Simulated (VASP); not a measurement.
Level of theory: PBE GGA, VASP's PBE PAW potentials (set 64) (plane waves; VASP).

Input for VASP

POSCAR:
```
MnZn31S32
1.0
 10.8925962356   0.0000000000   0.0000000000
  0.0000000000  10.8925962356   0.0000000000
  0.0000000000   0.0000000000  10.8925962356
Zn S Mn
31 32 1
direct
  0.5000000000   0.0000000000   0.0000000000
  0.7500000000   0.2500000000   0.0000000000
  0.7500000000   0.0000000000   0.2500000000
  0.0000000000   0.0000000000   0.0000000000
  0.2500000000   0.2500000000   0.0000000000
  0.5000000000   0.5000000000   0.0000000000
  0.7500000000   0.7500000000   0.0000000000
  0.2500000000   0.0000000000   0.2500000000
  0.5000000000   0.2500000000   0.2500000000
  0.7500000000   0.5000000000   0.2500000000
  0.5000000000   0.0000000000   0.5000000000
  0.7500000000   0.2500000000   0.5000000000
  0.7500000000   0.0000000000   0.7500000000
  0.0000000000   0.5000000000   0.0000000000
  0.2500000000   0.7500000000   0.0000000000
  0.0000000000   0.2500000000   0.2500000000
  0.2500000000   0.5000000000   0.2500000000
  0.5000000000   0.7500000000   0.2500000000
  0.0000000000   0.0000000000   0.5000000000
  0.2500000000   0.2500000000   0.5000000000
  0.7500000000   0.7500000000   0.5000000000
  0.2500000000   0.0000000000   0.7500000000
  0.5000000000   0.2500000000   0.7500000000
  0.7500000000   0.5000000000   0.7500000000
  0.0000000000   0.7500000000   0.2500000000
  0.0000000000   0.5000000000   0.5000000000
  0.2500000000   0.7500000000   0.5000000000
  0.0000000000   0.2500000000   0.7500000000
  0.2500000000   0.5000000000   0.7500000000
  0.5000000000   0.7500000000   0.7500000000
  0.0000000000   0.7500000000   0.7500000000
  0.6250000000   0.1250000000   0.1250000000
  0.8750000000   0.3750000000   0.1250000000
  0.8750000000   0.1250000000   0.3750000000
  0.1250000000   0.1250000000   0.1250000000
  0.3750000000   0.3750000000   0.1250000000
  0.6250000000   0.6250000000   0.1250000000
  0.8750000000   0.8750000000   0.1250000000
  0.3750000000   0.1250000000   0.3750000000
  0.6254310000   0.3793190000   0.3786720000
  0.8750000000   0.6250000000   0.3750000000
  0.6250000000   0.1250000000   0.6250000000
  0.8750000000   0.3750000000   0.6250000000
  0.8750000000   0.1250000000   0.8750000000
  0.1250000000   0.6250000000   0.1250000000
  0.3750000000   0.8750000000   0.1250000000
  0.1250000000   0.3750000000   0.3750000000
  0.3759780000   0.6267640000   0.3753730000
  0.6250000000   0.8750000000   0.3750000000
  0.1250000000   0.1250000000   0.6250000000
  0.3761220000   0.3793290000   0.6265310000
  0.6228010000   0.6212150000   0.6266070000
  0.8750000000   0.8750000000   0.6250000000
  0.3750000000   0.1250000000   0.8750000000
  0.6250000000   0.3750000000   0.8750000000
  0.8750000000   0.6250000000   0.8750000000
  0.1250000000   0.8750000000   0.3750000000
  0.1250000000   0.6250000000   0.6250000000
  0.3750000000   0.8750000000   0.6250000000
  0.1250000000   0.3750000000   0.8750000000
  0.3750000000   0.6250000000   0.8750000000
  0.6250000000   0.8750000000   0.8750000000
  0.1250000000   0.8750000000   0.8750000000
  0.4995090000   0.4974530000   0.5035640000
```

File KPOINTS:
```
Automatic mesh
0
Gamma
1 1 1
0 0 0
```

### INCAR
```
SYSTEM = MnZn31S32
PREC = Normal; ENCUT = 400; LREAL = Auto
LASPH = T; ISYM = 0; NELECT = 579.0
EDIFF = 1E-5; NELM = 100; NELMIN = 4
ALGO = Fast; LMAXMIX = 4
ISMEAR = 0; SIGMA = 0.05
GGA = PE
MAGMOM = 63*0.0 3.0
ISPIN = 2
IBRION = 2; NSW = 60; ISIF = 2
EDIFFG = -0.03
LWAVE = F; LCHARG = F; LORBIT = 10
```

POTCAR, in this order: Zn S Mn_pv (PBE.64 set). Program: vasp_gam.

The run wrote:

### OSZICAR
```
...
RMM:   7    -0.223673813521E+03   -0.33953E+01   -0.15204E+01  1439   0.620E+00    0.523E+01
RMM:   8    -0.216779894381E+03    0.68939E+01   -0.17394E+01  1477   0.516E+00    0.209E+01
RMM:   9    -0.215320771268E+03    0.14591E+01   -0.38604E+00  1471   0.258E+00    0.165E+01
RMM:  10    -0.216401255023E+03   -0.10805E+01   -0.21936E+00  1517   0.166E+00    0.110E+01
RMM:  11    -0.216527690196E+03   -0.12644E+00   -0.80584E-01  1459   0.140E+00    0.134E+01
RMM:  12    -0.216932749719E+03   -0.40506E+00   -0.33271E-01  1430   0.836E-01    0.860E+00
RMM:  13    -0.217000179492E+03   -0.67430E-01   -0.13134E-01  1454   0.425E-01    0.630E+00
RMM:  14    -0.217091642743E+03   -0.91463E-01   -0.18998E-01  1527   0.378E-01    0.335E+00
RMM:  15    -0.217101745102E+03   -0.10102E-01   -0.10794E-01  1529   0.354E-01    0.180E+00
RMM:  16    -0.217070190857E+03    0.31554E-01   -0.24598E-02  1495   0.182E-01    0.139E+00
RMM:  17    -0.217052232073E+03    0.17959E-01   -0.99798E-03  1523   0.106E-01    0.133E+00
RMM:  18    -0.217049169972E+03    0.30621E-02   -0.14673E-02  1609   0.121E-01    0.830E-01
RMM:  19    -0.217047011889E+03    0.21581E-02   -0.49518E-02  1809   0.236E-01    0.238E-01
RMM:  20    -0.217047483792E+03   -0.47190E-03   -0.35976E-03  1450   0.854E-02    0.842E-02
RMM:  21    -0.217047551352E+03   -0.67560E-04   -0.39639E-04  1430   0.268E-02    0.708E-02
RMM:  22    -0.217047581230E+03   -0.29878E-04   -0.89511E-05  1084   0.124E-02    0.495E-02
RMM:  23    -0.217047600669E+03   -0.19439E-04   -0.23188E-05   892   0.815E-03    0.269E-02
RMM:  24    -0.217047597228E+03    0.34412E-05   -0.13141E-05   865   0.610E-03
   1 F= -.21704760E+03 E0= -.21704760E+03  d E =-.217048E+03  mag=     5.0004
       N       E                     dE             d eps       ncg     rms          rms(c)
DAV:   1    -0.216974707373E+03    0.72893E-01   -0.86618E+00  1688   0.678E+00    0.217E+00
RMM:   2    -0.217096409560E+03   -0.12170E+00   -0.11348E+00  1480   0.135E+00    0.116E+00
RMM:   3    -0.217114968717E+03   -0.18559E-01   -0.18412E-01  1468   0.509E-01    0.690E-01
RMM:   4    -0.217116375777E+03   -0.14071E-02   -0.23174E-02  1594   0.203E-01    0.469E-01
RMM:   5    -0.217116064827E+03    0.31095E-03   -0.32388E-03  1484   0.891E-02    0.387E-01
RMM:   6    -0.217115589094E+03    0.47573E-03   -0.22715E-03  1439   0.570E-02    0.169E-01
RMM:   7    -0.217115620619E+03   -0.31525E-04   -0.77020E-04  1424   0.399E-02    0.538E-02
RMM:   8    -0.217115629719E+03   -0.90998E-05   -0.12898E-04  1165   0.173E-02    0.410E-02
RMM:   9    -0.217115604065E+03    0.25654E-04   -0.73484E-05  1048   0.108E-02    0.145E-02
RMM:  10    -0.217115604979E+03   -0.91489E-06   -0.20834E-05   914   0.732E-03
   2 F= -.21711560E+03 E0= -.21711560E+03  d E =-.680078E-01  mag=     5.0000
       N       E                     dE             d eps       ncg     rms          rms(c)
DAV:   1    -0.217055574585E+03    0.60029E-01   -0.47141E+00  1672   0.499E+00    0.159E+00
RMM:   2    -0.217120849199E+03   -0.65275E-01   -0.60662E-01  1481   0.998E-01    0.812E-01
RMM:   3    -0.217130945788E+03   -0.10097E-01   -0.97919E-02  1461   0.376E-01    0.491E-01
RMM:   4    -0.217131594544E+03   -0.64876E-03   -0.11224E-02  1567   0.148E-01    0.329E-01
RMM:   5    -0.217131439896E+03    0.15465E-03   -0.17919E-03  1443   0.676E-02    0.274E-01
RMM:   6    -0.217131202656E+03    0.23724E-03   -0.11634E-03  1421   0.417E-02    0.122E-01
RMM:   7    -0.217131219490E+03   -0.16834E-04   -0.36810E-04  1288   0.283E-02    0.384E-02
RMM:   8    -0.217131223132E+03   -0.36412E-05   -0.67169E-05  1068   0.126E-02
   3 F= -.21713122E+03 E0= -.21713122E+03  d E =-.836259E-01  mag=     5.0000
       N       E                     dE             d eps       ncg     rms          rms(c)
DAV:   1    -0.217131034687E+03    0.18480E-03   -0.11814E-02  1654   0.251E-01    0.847E-02
RMM:   2    -0.217131200318E+03   -0.16563E-03   -0.15644E-03  1417   0.555E-02    0.388E-02
RMM:   3    -0.217131225231E+03   -0.24914E-04   -0.23792E-04  1104   0.198E-02    0.236E-02
RMM:   4    -0.217131228058E+03   -0.28264E-05   -0.38449E-05   907   0.895E-03
   4 F= -.21713123E+03 E0= -.21713123E+03  d E =-.836308E-01  mag=     5.0000
       N       E                     dE             d eps       ncg     rms          rms(c)
DAV:   1    -0.217130315971E+03    0.90926E-03   -0.11182E+00  1624   0.233E+00    0.487E-01
RMM:   2    -0.217135462480E+03   -0.51465E-02   -0.49986E-02  1467   0.350E-01    0.203E-01
RMM:   3    -0.217136253153E+03   -0.79067E-03   -0.78900E-03  1428   0.132E-01    0.151E-01
RMM:   4    -0.217136318443E+03   -0.65290E-04   -0.11091E-03  1505   0.560E-02    0.115E-01
RMM:   5    -0.217136300531E+03    0.17912E-04   -0.17377E-04  1308   0.263E-02    0.986E-02
RMM:   6    -0.217136271876E+03    0.28655E-04   -0.17257E-04  1171   0.189E-02    0.310E-02
RMM:   7    -0.217136276197E+03   -0.43212E-05   -0.54052E-05  1034   0.137E-02
   5 F= -.21713628E+03 E0= -.21713628E+03  d E =-.504814E-02  mag=     5.0000
       N       E                     dE             d eps       ncg     rms          rms(c)
DAV:   1    -0.217109930281E+03    0.26342E-01   -0.47768E+00  1608   0.481E+00    0.101E+00
RMM:   2    -0.217131984593E+03   -0.22054E-01   -0.21545E-01  1463   0.722E-01    0.436E-01
RMM:   3    -0.217135437871E+03   -0.34533E-02   -0.34420E-02  1429   0.274E-01    0.317E-01
RMM:   4    -0.217135719843E+03   -0.28197E-03   -0.47618E-03  1504   0.116E-01    0.234E-01
RMM:   5    -0.217135637962E+03    0.81881E-04   -0.74518E-04  1423   0.548E-02    0.197E-01
RMM:   6    -0.217135520386E+03    0.11758E-03   -0.67631E-04  1431   0.367E-02    0.674E-02
RMM:   7    -0.217135540723E+03   -0.20336E-04   -0.22545E-04  1377   0.257E-02    0.414E-02
RMM:   8    -0.217135528988E+03    0.11735E-04   -0.32080E-05   957   0.107E-02    0.311E-02
RMM:   9    -0.217135520342E+03    0.86464E-05   -0.70758E-05  1085   0.877E-03
   6 F= -.21713552E+03 E0= -.21713552E+03  d E =-.429228E-02  mag=     5.0000
       N       E                     dE             d eps       ncg     rms          rms(c)
DAV:   1    -0.217130206035E+03    0.53230E-02   -0.14161E+00  1592   0.262E+00    0.561E-01
RMM:   2    -0.217136775506E+03   -0.65695E-02   -0.63995E-02  1460   0.400E-01    0.217E-01
RMM:   3    -0.217137775095E+03   -0.99959E-03   -0.99235E-03  1427   0.149E-01    0.165E-01
RMM:   4    -0.217137851608E+03   -0.76513E-04   -0.13463E-03  1494   0.630E-02    0.129E-01
RMM:   5    -0.217137828571E+03    0.23037E-04   -0.22236E-04  1363   0.299E-02    0.109E-01
RMM:   6    -0.217137792055E+03    0.36515E-04   -0.20896E-04  1234   0.204E-02    0.339E-02
RMM:   7    -0.217137798959E+03   -0.69033E-05   -0.67420E-05  1059   0.147E-02
   7 F= -.21713780E+03 E0= -.21713780E+03  d E =-.657090E-02  mag=     5.0000
       N       E                     dE             d eps       ncg     rms          rms(c)
DAV:   1    -0.217136558640E+03    0.12334E-02   -0.41689E-01  1632   0.150E+00    0.285E-01
RMM:   2    -0.217138558671E+03   -0.20000E-02   -0.18317E-02  1481   0.198E-01    0.986E-02
RMM:   3    -0.217138881816E+03   -0.32314E-03   -0.28049E-03  1443   0.719E-02    0.635E-02
RMM:   4    -0.217138903507E+03   -0.21691E-04   -0.31688E-04  1442   0.297E-02    0.567E-02
RMM:   5    -0.217138898756E+03    0.47512E-05   -0.39901E-05   981   0.143E-02
   8 F= -.21713890E+03 E0= -.21713890E+03  d E =-.109980E-02  mag=     5.0000
       N       E                     dE             d eps       ncg     rms          rms(c)
DAV:   1    -0.217137116699E+03    0.17868E-02   -0.39200E-01  1632   0.146E+00    0.271E-01
RMM:   2    -0.217138976635E+03   -0.18599E-02   -0.17078E-02  1477   0.186E-01    0.100E-01
RMM:   3    -0.217139292605E+03   -0.31597E-03   -0.27538E-03  1453   0.689E-02    0.667E-02
RMM:   4    -0.217139310858E+03   -0.18253E-04   -0.28161E-04  1396   0.274E-02    0.577E-02
RMM:   5    -0.217139305477E+03    0.53809E-05   -0.37480E-05   954   0.134E-02
   9 F= -.21713931E+03 E0= -.21713931E+03  d E =-.150652E-02  mag=     5.0000
```

### OUTCAR
```
------------------------ aborting loop because EDIFF is reached ----------------------------------------
  FORCE on cell =-STRESS in cart. coord.  units (eV):
  Direction    XX          YY          ZZ          XY          YZ          ZX
  --------------------------------------------------------------------------------------
  Total       28.6170264     28.6266563     28.6514006     -0.0189995      0.0006903     -0.0192910
  in kB       35.4765084     35.4884466     35.5191221     -0.0235537      0.0008558     -0.0239151
  external PRESSURE =      35.4946924 kB  Pullay stress =       0.0000000 kB
  volume of cell :     1292.39
      direct lattice vectors                 reciprocal lattice vectors
    10.892596236  0.000000000  0.000000000     0.091805478  0.000000000  0.000000000
     0.000000000 10.892596236  0.000000000     0.000000000  0.091805478  0.000000000
     0.000000000  0.000000000 10.892596236     0.000000000  0.000000000  0.091805478
  FREE ENERGIE OF THE ION-ELECTRON SYSTEM (eV)
  ---------------------------------------------------
  free  energy   TOTEN  =      -217.1393054770 eV

  energy  without entropy=     -217.1393053681  energy(sigma->0) =     -217.13930542

 total charge

# of ion       s       p       d       tot
------------------------------------------
    1        0.525   0.463   9.797  10.785
    2        0.527   0.459   9.797  10.782
    3        0.526   0.458   9.796  10.781
    4        0.528   0.459   9.796  10.783
    5        0.526   0.459   9.797  10.782
    6        0.528   0.459   9.796  10.783
    7        0.527   0.459   9.797  10.782
    8        0.526   0.458   9.796  10.781
    9        0.527   0.460   9.797  10.784
   10        0.527   0.460   9.797  10.783
   11        0.528   0.458   9.796  10.782
   12        0.527   0.460   9.797  10.783
   13        0.526   0.459   9.797  10.782
   14        0.525   0.463   9.797  10.785
   15        0.526   0.459   9.797  10.782
   16        0.526   0.458   9.797  10.781
   17        0.527   0.460   9.797  10.783
   18        0.527   0.460   9.797  10.783
   19        0.525   0.462   9.797  10.784
   20        0.527   0.460   9.797  10.783
   21        0.527   0.460   9.797  10.784
   22        0.527   0.459   9.797  10.782
   23        0.527   0.460   9.797  10.784
   24        0.527   0.460   9.797  10.783
   25        0.526   0.458   9.796  10.781
   26        0.528   0.458   9.796  10.783
   27        0.527   0.460   9.797  10.784
   28        0.527   0.459   9.797  10.782
   29        0.527   0.460   9.797  10.783
   30        0.527   0.460   9.797  10.784
   31        0.527   0.459   9.797  10.782
   32        1.327   2.431   0.000   3.758
   33        1.327   2.431   0.000   3.758
   34        1.327   2.431   0.000   3.758
   35        1.328   2.430   0.000   3.758
   36        1.328   2.430   0.000   3.759
   37        1.328   2.430   0.000   3.759
   38        1.328   2.430   0.000   3.758
   39        1.328   2.430   0.000   3.759
   40        1.324   2.441   0.000   3.765
   41        1.328   2.430   0.000   3.759
   42        1.328   2.430   0.000   3.759
   43        1.328   2.430   0.000   3.759
   44        1.328   2.430   0.000   3.758
   45        1.327   2.431   0.000   3.758
   46        1.327   2.431   0.000   3.758
   47        1.328   2.430   0.000   3.759
   48        1.324   2.441   0.000   3.765
   49        1.328   2.430   0.000   3.759
   50        1.327   2.431   0.000   3.758
   51        1.324   2.441   0.000   3.765
   52        1.324   2.441   0.000   3.765
   53        1.327   2.431   0.000   3.758
   54        1.327   2.431   0.000   3.758
   55        1.328   2.430   0.000   3.759
   56        1.327   2.431   0.000   3.758
   57        1.327   2.431   0.000   3.758
   58        1.328   2.430   0.000   3.759
   59        1.328   2.430   0.000   3.759
   60        1.327   2.431   0.000   3.758
   61        1.328   2.430   0.000   3.759
   62        1.327   2.431   0.000   3.758
   63        1.328   2.431   0.000   3.758
   64        0.274   6.232   4.948  11.453
--------------------------------------------------
tot         59.068  98.299 308.644 466.011

 magnetization (x)

# of ion       s       p       d       tot
------------------------------------------
    1        0.001   0.000   0.000   0.002
    2       -0.000  -0.000   0.000  -0.000
    3       -0.000  -0.000   0.000  -0.000
    4       -0.001  -0.000  -0.000  -0.001
    5       -0.000  -0.000   0.000  -0.000
    6       -0.001  -0.000   0.000  -0.001
    7       -0.000  -0.000   0.000  -0.000
    8       -0.000  -0.000   0.000  -0.000
    9        0.002   0.002   0.002   0.007
   10        0.002   0.002   0.002   0.007
   11       -0.001  -0.000   0.000  -0.001
   12        0.002   0.002   0.002   0.007
   13       -0.000  -0.000   0.000  -0.000
   14        0.001   0.000   0.000   0.002
   15       -0.000  -0.000   0.000  -0.000
   16       -0.000  -0.000   0.000  -0.000
   17        0.002   0.002   0.002   0.007
...
```
(Selected blocks of OUTCAR.)

### CONTCAR
```
MnZn31S32
   1.00000000000000
    10.8925962355999992    0.0000000000000000    0.0000000000000000
     0.0000000000000000   10.8925962355999992    0.0000000000000000
     0.0000000000000000    0.0000000000000000   10.8925962355999992
  Zn              S               Mn
    31    32     1
Direct
     0.5000743219713322    0.0000470885198753    0.0001303438478925
     0.7500237092585641    0.2498601261635643    0.0001311921039946
     0.7499354242990872    0.9998578405202236    0.2501083194066548
     0.9999898478887633    0.9999744673807114    0.0000029828413564
     0.2502203048021621    0.2501354633481498    0.0003187105587971
     0.4999445764163671    0.4999240836454864    0.0001536576821409
     0.7499610938288078    0.7499849699533900    0.0000954578653142
     0.2502027469398087    0.0003516210667990    0.2502170360983720
     0.5000099739994162    0.2499947782646857    0.2500068994922472
     0.7505559736264815    0.5005460556446796    0.2496710616259021
     0.4999701365611509    0.0000472663832649    0.4999426940372331
     0.7505387292951564    0.2496480300615269    0.5004523518441650
     0.7499065474627027    0.0001321289992822    0.7498778300693097
     0.9999578762504638    0.5000461975759145    0.0002545015984181
     0.2498826557654633    0.7501218029260077    0.0001363497814887
     0.0002432238781371    0.2501565979719675    0.2501647080994145
     0.2497918677157232    0.4999011161993075    0.2497492143900370
     0.5004291007035325    0.7506196372549533    0.2495361776959321
     0.9998834197596473    0.9999371810953712    0.5000301443319028
     0.2495895829428031    0.2496733406444253    0.4998201994888453
     0.7501548132106854    0.7501286794596159    0.4999961478039708
     0.2500073317357919    0.9999214261390978    0.7499656575586920
     0.5004046598365360    0.2494360795537635    0.7507017844846201
     0.7506413123647695    0.4994534039081430    0.7507714144765948
     0.9999125467314930    0.7500053988177779    0.2500642050907992
     0.0000242089151812    0.4999881743106152    0.4999124400092816
     0.2495081003872961    0.7506559262689027    0.5003654985883650
     0.0000192317331502    0.2498991767190032    0.7500067874813598
     0.2490761661351604    0.5008083923373977    0.7509837864375869
     0.4995917385481332    0.7505631999489381    0.7507173629928289
     0.9999985726416978    0.7500821550382322    0.7499316986516693
     0.6249043440009392    0.1249799468400578    0.1251302921269475
     0.8751717940033495    0.3750320551985292    0.1249691946944502
     0.8751756340992938    0.1249293382165177    0.3750919663245503
     0.1250085797080908    0.1250423506992351    0.1250241885218764
     0.3751470026808421    0.3750429214550797    0.1252809652713436
     0.6250264704815621    0.6250155574652663    0.1249516329737752
     0.8749709239311771    0.8750336577988111    0.1250075930556119
     0.3751460646493456    0.1253289977823392    0.3751372352876874
     0.6264866947371242    0.3740894943831261    0.3740723706748915
     0.8749518311673347    0.6251661929363691    0.3752598153833044
     0.6249149486421302    0.1251573073972773    0.6249883290448323
     0.8752159559317413    0.3750121227153025    0.6251255315669579
     0.8749865417026510    0.1249814303486023    0.8749986595783753
     0.1248389805223740    0.6249301426303424    0.1250239006001382
     0.3750405877141734    0.8753626493274936    0.1248608522614116
     0.1252168163143491    0.3751228915417988    0.3750826788176757
     0.3737404721026868    0.6266822100260234    0.3737502273812695
     0.6250735644998218    0.8748736064826331    0.3752398122491997
     0.1248104777255883    0.1247871512264440    0.6249904643844959
     0.3729896296061828    0.3736043994982337    0.6273897261380948
     0.6264441619353917    0.6262265284617912    0.6271138539996437
     0.8749605041992758    0.8751124068904722    0.6249648327769992
     0.3749787915031224    0.1247734817580903    0.8753161154987659
     0.6249616520331042    0.3748384249711055    0.8752792204610077
     0.8753459765719257    0.6250136854635592    0.8753620817177438
     0.1248017472319553    0.8753622846318130    0.3750671838100909
     0.1248667282473887    0.6252442829355354    0.6249266761084233
     0.3750645498746195    0.8749675508881548    0.6250829004479102
     0.1246510659342910    0.3749726527152268    0.8754918453918383
     0.3750265957298531    0.6251815595681827    0.8753164203919874
     0.6249674184384850    0.8753594326119255    0.8753632694846162
     0.1249780148061593    0.8750414920279597    0.8749735898639702
     0.4995266836682163    0.4999099869856301    0.5008969572749296
```

The cell is charged, with a uniform compensating background; the printed energy and pressure are not corrected for it. The supercell is sampled at Γ alone, which is coarse: total energies, pressure and levels can be off, energies of defects by several tenths of an eV. Only Mn was given a starting moment, and other spin states were not tried in this run.

The cell is a supercell with a defect, built from ZnS (zinc blende): Mn_Zn, charge -2. The total moment stays at 5 μB, that of high-spin Mn²⁺ (d⁵): the two added electrons are paired in the host's conduction band, not bound on Mn, so this is not a true localized -2 state of the defect.
